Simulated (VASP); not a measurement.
Computed with PBEsol GGA, VASP's PBE PAW potentials (set 64) (plane waves; VASP).

Input for VASP

### POSCAR
```
LaCoC2
1
    2.7288350000    -2.7306650000     0.0000000000
    2.7288350000     2.7306650000     0.0000000000
   -1.5905430000     0.0000000000     7.2354100000
La Co C
2 2 4
Direct
  0.0736100000   0.9238100000   0.5022900000
  0.9238100000   0.0736100000   0.0022900000
  0.6290000000   0.4846800000   0.6952300000
  0.4846800000   0.6290000000   0.1952300000
  0.1515200000   0.5083400000   0.7737200000
  0.5083400000   0.1515200000   0.2737200000
  0.4050700000   0.5579700000   0.9257600000
  0.5579700000   0.4050700000   0.4257600000
```

KPOINTS:
```
Automatic mesh
0
G
5 5 3
0 0 0
```

### INCAR
```
SYSTEM = LaCoC2
PREC = Accurate
ENCUT = 520
EDIFF = 1E-6
NELM = 100
ALGO = Normal
LREAL = .FALSE.
LASPH = .TRUE.
ISMEAR = 0
SIGMA = 0.05
GGA = PS
LMAXMIX = 6
LWAVE = .FALSE.
LCHARG = .FALSE.
IBRION = 2
ISIF = 3
NSW = 60
EDIFFG = -0.02
```

POTCAR, in this order: La Co C (PBE.64 set). Program: vasp_std.

The resulting files:

OUTCAR:
```
 ion  position               nearest neighbor table
   1  0.074  0.924  0.502-   5 2.74   8 2.76   5 2.77   8 2.78   6 2.78   6 2.79   8 2.79   8 2.81
                             4 3.05   4 3.05   3 3.05   3 3.06   3 3.07   3 3.08
   2  0.924  0.074  0.002-   6 2.74   7 2.76   6 2.77   7 2.78   5 2.78   5 2.79   7 2.79   7 2.81
                             3 3.05   3 3.05   4 3.05   4 3.06   4 3.07   4 3.08
   3  0.629  0.485  0.695-   8 1.95   5 2.01   7 2.01   5 2.01   2 3.05   2 3.05   1 3.05   1 3.06
                             1 3.07   1 3.08
   4  0.485  0.629  0.195-   7 1.95   6 2.01   8 2.01   6 2.01   1 3.05   1 3.05   2 3.05   2 3.06
                             2 3.07   2 3.08
   5  0.152  0.508  0.774-   7 1.36   3 2.01   3 2.01   1 2.74   1 2.77   2 2.78   2 2.79
   6  0.508  0.152  0.274-   8 1.36   4 2.01   4 2.01   2 2.74   2 2.77   1 2.78   1 2.79
   7  0.405  0.558  0.926-   5 1.36   4 1.95   3 2.01   2 2.76   2 2.78   2 2.79   2 2.81
   8  0.558  0.405  0.426-   6 1.36   3 1.95   4 2.01   1 2.76   1 2.78   1 2.79   1 2.81
  LATTYP: Found a base centered monoclinic cell.
 ALAT       =     5.4576700000
 B/A-ratio  =     1.0006706158
 C/A-ratio  =     1.3573869702
 COS(beta)  =    -0.2147011973
 Subroutine PRICEL returns:
 Original cell was already a primitive cell.
 Subroutine GETGRP returns: Found  2 space group operations
The static configuration has the point symmetry C_1 .
 The point group associated with its full space group is C_1h.
The dynamic configuration has the point symmetry C_1 .
 Subroutine INISYM returns: Found  2 space group operations
 Subroutine IBZKPT returns following result:
 Found     24 irreducible k-points:

 Following reciprocal coordinates:
            Coordinates               Weight
  0.000000  0.000000  0.000000      1.000000
  0.200000  0.000000  0.000000      4.000000
  0.400000 -0.000000  0.000000      4.000000
  0.200000  0.200000  0.000000      2.000000
  0.400000  0.200000  0.000000      4.000000
 -0.400000  0.200000  0.000000      4.000000
 -0.200000  0.200000  0.000000      2.000000
  0.400000  0.400000  0.000000      2.000000
 -0.400000  0.400000  0.000000      2.000000
  0.000000  0.000000  0.333333      2.000000
...
```

File OSZICAR:
```
...
DAV:  12    -0.673740994795E+02   -0.12222E-04   -0.69713E-05  3168   0.476E-02    0.160E-02
DAV:  13    -0.673741030625E+02   -0.35830E-05   -0.24197E-05  3112   0.275E-02    0.159E-02
DAV:  14    -0.673741013204E+02    0.17422E-05   -0.71216E-06  2062   0.270E-02    0.661E-03
DAV:  15    -0.673741010501E+02    0.27025E-06   -0.32449E-06  1332   0.167E-02
   2 F= -.67374101E+02 E0= -.67373871E+02  d E =-.142617E-01
       N       E                     dE             d eps       ncg     rms          rms(c)
DAV:   1    -0.676233380994E+02   -0.24924E+00   -0.49001E+00  1961   0.224E+01    0.447E+00
DAV:   2    -0.688478288372E+02   -0.12245E+01   -0.13825E+01  2584   0.414E+01    0.114E+01
DAV:   3    -0.673864586945E+02    0.14614E+01   -0.79512E+00  2399   0.319E+01    0.136E+00
DAV:   4    -0.674118538598E+02   -0.25395E-01   -0.58896E-01  2696   0.650E+00    0.914E-01
DAV:   5    -0.674020241695E+02    0.98297E-02   -0.45388E-02  3104   0.221E+00    0.301E-01
DAV:   6    -0.674012895571E+02    0.73461E-03   -0.14610E-02  3136   0.945E-01    0.133E-01
DAV:   7    -0.674009773332E+02    0.31222E-03   -0.33939E-03  2888   0.532E-01    0.951E-02
DAV:   8    -0.674009952852E+02   -0.17952E-04   -0.45576E-04  3008   0.142E-01    0.546E-02
DAV:   9    -0.674009591096E+02    0.36176E-04   -0.21396E-04  3152   0.127E-01    0.235E-02
DAV:  10    -0.674009611861E+02   -0.20764E-05   -0.44221E-05  3168   0.583E-02    0.665E-03
DAV:  11    -0.674009619858E+02   -0.79977E-06   -0.13051E-05  3016   0.285E-02    0.341E-03
DAV:  12    -0.674009629449E+02   -0.95908E-06   -0.53577E-06  2084   0.144E-02
   3 F= -.67400963E+02 E0= -.67400797E+02  d E =-.411236E-01
       N       E                     dE             d eps       ncg     rms          rms(c)
DAV:   1    -0.674011041714E+02   -0.14219E-03   -0.31082E-03  2031   0.558E-01    0.115E-01
DAV:   2    -0.674018648839E+02   -0.76071E-03   -0.73106E-03  2400   0.103E+00    0.272E-01
DAV:   3    -0.674009459362E+02    0.91895E-03   -0.43357E-03  2000   0.855E-01    0.246E-02
DAV:   4    -0.674009928300E+02   -0.46894E-04   -0.66042E-04  2640   0.193E-01    0.537E-02
DAV:   5    -0.674009611747E+02    0.31655E-04   -0.11592E-04  2936   0.126E-01    0.156E-02
DAV:   6    -0.674009610435E+02    0.13124E-06   -0.12507E-05  2152   0.224E-02    0.101E-02
DAV:   7    -0.674009603058E+02    0.73764E-06   -0.23112E-06  1406   0.194E-02
   4 F= -.67400960E+02 E0= -.67400794E+02  d E =-.411209E-01
       N       E                     dE             d eps       ncg     rms          rms(c)
DAV:   1    -0.674019317687E+02   -0.97073E-03   -0.20415E-01  2305   0.419E+00    0.361E-01
DAV:   2    -0.674101843061E+02   -0.82525E-02   -0.83608E-02  2520   0.343E+00    0.873E-01
DAV:   3    -0.674011746474E+02    0.90097E-02   -0.44342E-02  2296   0.265E+00    0.924E-02
DAV:   4    -0.674014809556E+02   -0.30631E-03   -0.54901E-03  2768   0.604E-01    0.125E-01
DAV:   5    -0.674013152930E+02    0.16566E-03   -0.10186E-03  2920   0.352E-01    0.256E-02
DAV:   6    -0.674013224684E+02   -0.71755E-05   -0.14118E-04  2904   0.100E-01    0.991E-03
DAV:   7    -0.674013222854E+02    0.18307E-06   -0.11106E-05  2368   0.266E-02    0.432E-03
DAV:   8    -0.674013226051E+02   -0.31977E-06   -0.11658E-06  1043   0.162E-02
   5 F= -.67401323E+02 E0= -.67401175E+02  d E =-.362299E-03
       N       E                     dE             d eps       ncg     rms          rms(c)
DAV:   1    -0.674015942205E+02   -0.27194E-03   -0.28355E-02  2297   0.156E+00    0.135E-01
DAV:   2    -0.674027635186E+02   -0.11693E-02   -0.11919E-02  2488   0.130E+00    0.329E-01
DAV:   3    -0.674014953025E+02    0.12682E-02   -0.61988E-03  2352   0.992E-01    0.343E-02
DAV:   4    -0.674015324043E+02   -0.37102E-04   -0.71786E-04  2776   0.218E-01    0.448E-02
DAV:   5    -0.674015106238E+02    0.21780E-04   -0.14196E-04  2872   0.130E-01    0.947E-03
DAV:   6    -0.674015106676E+02   -0.43803E-07   -0.17911E-05  2280   0.398E-02    0.321E-03
DAV:   7    -0.674015105439E+02    0.12374E-06   -0.82642E-07  1048   0.137E-02
   6 F= -.67401511E+02 E0= -.67401357E+02  d E =-.550238E-03
       N       E                     dE             d eps       ncg     rms          rms(c)
DAV:   1    -0.674023761063E+02   -0.86544E-03   -0.86930E-02  2420   0.305E+00    0.171E-01
DAV:   2    -0.674026918354E+02   -0.31573E-03   -0.84229E-03  3056   0.995E-01    0.223E-01
DAV:   3    -0.674022404389E+02    0.45140E-03   -0.54614E-03  2976   0.802E-01    0.122E-01
DAV:   4    -0.674020453042E+02    0.19513E-03   -0.81176E-04  2880   0.328E-01    0.271E-02
DAV:   5    -0.674020408403E+02    0.44639E-05   -0.10217E-04  3128   0.815E-02    0.968E-03
DAV:   6    -0.674020399015E+02    0.93881E-06   -0.10928E-05  2200   0.344E-02    0.578E-03
DAV:   7    -0.674020396703E+02    0.23115E-06   -0.24220E-06  1262   0.245E-02
   7 F= -.67402040E+02 E0= -.67401873E+02  d E =-.529126E-03
       N       E                     dE             d eps       ncg     rms          rms(c)
DAV:   1    -0.674020755483E+02   -0.35647E-04   -0.37390E-03  2407   0.633E-01    0.353E-02
DAV:   2    -0.674020894508E+02   -0.13902E-04   -0.36463E-04  3080   0.207E-01    0.460E-02
DAV:   3    -0.674020701183E+02    0.19332E-04   -0.23303E-04  2784   0.165E-01    0.252E-02
DAV:   4    -0.674020617973E+02    0.83210E-05   -0.34799E-05  2824   0.674E-02    0.576E-03
DAV:   5    -0.674020613273E+02    0.47003E-06   -0.29611E-06  1520   0.173E-02
   8 F= -.67402061E+02 E0= -.67401891E+02  d E =-.550783E-03
       N       E                     dE             d eps       ncg     rms          rms(c)
DAV:   1    -0.674020633751E+02   -0.15778E-05   -0.32318E-04  2490   0.193E-01    0.108E-02
DAV:   2    -0.674020648335E+02   -0.14584E-05   -0.33829E-05  3040   0.621E-02    0.147E-02
DAV:   3    -0.674020626922E+02    0.21414E-05   -0.21953E-05  2152   0.515E-02    0.726E-03
DAV:   4    -0.674020619389E+02    0.75326E-06   -0.22182E-06   951   0.217E-02
   9 F= -.67402062E+02 E0= -.67401891E+02  d E =-.551395E-03
       N       E                     dE             d eps       ncg     rms          rms(c)
DAV:   1    -0.674020600608E+02    0.26313E-05   -0.12556E-03  2448   0.373E-01    0.204E-02
DAV:   2    -0.674020647397E+02   -0.46789E-05   -0.12073E-04  3120   0.117E-01    0.266E-02
DAV:   3    -0.674020584017E+02    0.63380E-05   -0.77781E-05  2488   0.949E-02    0.147E-02
DAV:   4    -0.674020553832E+02    0.30185E-05   -0.98657E-06  1900   0.381E-02    0.347E-03
DAV:   5    -0.674020552343E+02    0.14886E-06   -0.17611E-06   893   0.184E-02
  10 F= -.67402055E+02 E0= -.67401881E+02  d E =-.544690E-03
       N       E                     dE             d eps       ncg     rms          rms(c)
DAV:   1    -0.674020644253E+02   -0.90422E-05   -0.74822E-04  2428   0.281E-01    0.158E-02
DAV:   2    -0.674020665801E+02   -0.21548E-05   -0.69206E-05  3046   0.916E-02    0.202E-02
DAV:   3    -0.674020628978E+02    0.36823E-05   -0.46187E-05  2344   0.741E-02    0.117E-02
DAV:   4    -0.674020609860E+02    0.19119E-05   -0.62452E-06  1494   0.324E-02    0.259E-03
DAV:   5    -0.674020610105E+02   -0.24505E-07   -0.13364E-06   801   0.163E-02
  11 F= -.67402061E+02 E0= -.67401889E+02  d E =-.550467E-03
       N       E                     dE             d eps       ncg     rms          rms(c)
DAV:   1    -0.674021271858E+02   -0.66200E-04   -0.10359E-02  2283   0.817E-01    0.307E-02
DAV:   2    -0.674021570649E+02   -0.29879E-04   -0.51360E-04  2776   0.200E-01    0.199E-02
DAV:   3    -0.674021611848E+02   -0.41199E-05   -0.10049E-04  3056   0.115E-01    0.302E-02
DAV:   4    -0.674021512265E+02    0.99583E-05   -0.55449E-05  2424   0.833E-02    0.763E-03
DAV:   5    -0.674021507476E+02    0.47892E-06   -0.81491E-06  2256   0.230E-02
  12 F= -.67402151E+02 E0= -.67401980E+02  d E =-.897371E-04
```

File OUTCAR:
```
------------------------ aborting loop because EDIFF is reached ----------------------------------------
  FORCE on cell =-STRESS in cart. coord.  units (eV):
  Direction    XX          YY          ZZ          XY          YZ          ZX
  --------------------------------------------------------------------------------------
  Total        0.0603093      0.0501507     -0.0482334      0.0000000      0.0000000      0.0076455
  in kB        0.9204907      0.7654413     -0.7361775      0.0000000      0.0000000      0.1166920
  external PRESSURE =       0.3165848 kB  Pullay stress =       0.0000000 kB
  volume of cell :      104.97
      direct lattice vectors                 reciprocal lattice vectors
     2.701511790 -2.701841492  0.007969402     0.184963600 -0.185058969  0.039984709
     2.701511790  2.701841492  0.007969402     0.184963600  0.185058969  0.039984709
    -1.553494472  0.000000000  7.186245342    -0.000410242  0.000000000  0.139066041
 POSITION                                       TOTAL-FORCE (eV/Angst)
 -----------------------------------------------------------------------------------
      1.91687      2.30125      3.61400         0.002596      0.017335      0.001935
      2.69362     -2.30125      0.02088         0.002596     -0.017335      0.001935
      1.93185     -0.38976      5.00399        -0.005341      0.014545     -0.010790
      2.70860      0.38976      1.41086        -0.005341     -0.014545     -0.010790
      0.57321      0.97007      5.56368         0.000362      0.003152      0.001257
      1.34996     -0.97007      1.97056         0.000362     -0.003152      0.001257
      1.16504      0.40982      6.66664         0.002384      0.001320      0.007599
      1.94179     -0.40982      3.07352         0.002384     -0.001320      0.007599
 -----------------------------------------------------------------------------------
    total drift:                               -0.000024     -0.000000     -0.000232
  FREE ENERGIE OF THE ION-ELECTRON SYSTEM (eV)
  ---------------------------------------------------
  free  energy   TOTEN  =       -67.4021507476 eV

  energy  without entropy=      -67.4018101285  energy(sigma->0) =      -67.40198044

 reached required accuracy - stopping structural energy minimisation
```
(Selected blocks of OUTCAR.)

**CONTCAR**
```
LaCoC2
   1.00000000000000
     2.7015117896406760   -2.7018414917013596    0.0079694021239838
     2.7015117896406760    2.7018414917013596    0.0079694021239838
    -1.5534944716110586    0.0000000000000000    7.1862453423463917
  La              Co              C
     2     2     4
Direct
     0.0731894909071994    0.9249237304393706    0.5017988575551697
     0.9249237304393706    0.0731894909071994    0.0017988575551696
     0.6295336160955406    0.4852756087745920    0.6950919453097328
     0.4852756087745920    0.6295336160955406    0.1950919453097328
     0.1489655974197416    0.5080048487160019    0.7734835608989505
     0.5080048487160019    0.1489655974197416    0.2734835608989507
     0.4062131350043365    0.5578939726432118    0.9266256362361454
     0.5578939726432118    0.4062131350043365    0.4266256362361455
```

**OUTCAR**
```
 val. band max:        9.5642820840   @ k =   0.4000  -0.0000   0.3333

 cond. band min:       9.7209246242   @ k =  -0.4000  -0.4000   0.3333


 Fermi energy:         9.6396512802

 k-point     1 :       0.0000    0.0000    0.0000
  band No.  band energies     occupation
      1     -22.4239      2.00000
      2     -22.3341      2.00000
      3      -7.5510      2.00000
      4      -6.2242      2.00000
      5      -6.0774      2.00000
      6      -6.0663      2.00000
      7      -5.9883      2.00000
      8      -5.9541      2.00000
      9      -5.3240      2.00000
     10      -4.3056      2.00000
     11       1.2195      2.00000
     12       1.9238      2.00000
     13       3.7868      2.00000
     14       4.1526      2.00000
     15       4.9930      2.00000
     16       5.4130      2.00000
     17       5.4960      2.00000
     18       5.8147      2.00000
     19       6.8763      2.00000
     20       7.0553      2.00000
     21       7.8025      2.00000
     22       7.9293      2.00000
     23       7.9510      2.00000
     24       8.1116      2.00000
     25       8.5814      2.00000
     26       8.6504      2.00000
     27       8.7372      2.00000
     28       8.8491      2.00000
     29      10.0932      0.00000
     30      10.7640      0.00000
     31      10.9777      0.00000
     32      11.2147      0.00000
     33      11.6542      0.00000

 k-point     2 :       0.2000    0.0000    0.0000
  band No.  band energies     occupation
      1     -22.3970      2.00000
      2     -22.3125      2.00000
      3      -7.4578      2.00000
      4      -6.9455      2.00000
      5      -6.4508      2.00000
      6      -6.0279      2.00000
      7      -5.9812      2.00000
      8      -5.9225      2.00000
      9      -4.7233      2.00000
     10      -4.1884      2.00000
     11       1.5236      2.00000
     12       1.8820      2.00000
     13       3.4818      2.00000
     14       4.3682      2.00000
     15       4.8061      2.00000
...
```

Energy and stress use the plane-wave basis of the starting cell.

The structure comes from a computed database's LaCoC2 entry (Cc); how it stands against other phases isn't given here. This run relaxes it. Symmetry was kept, so distortions that lower it aren't found. The start is the database's own cell. The run is not spin-polarised, so no magnetic state was tried.
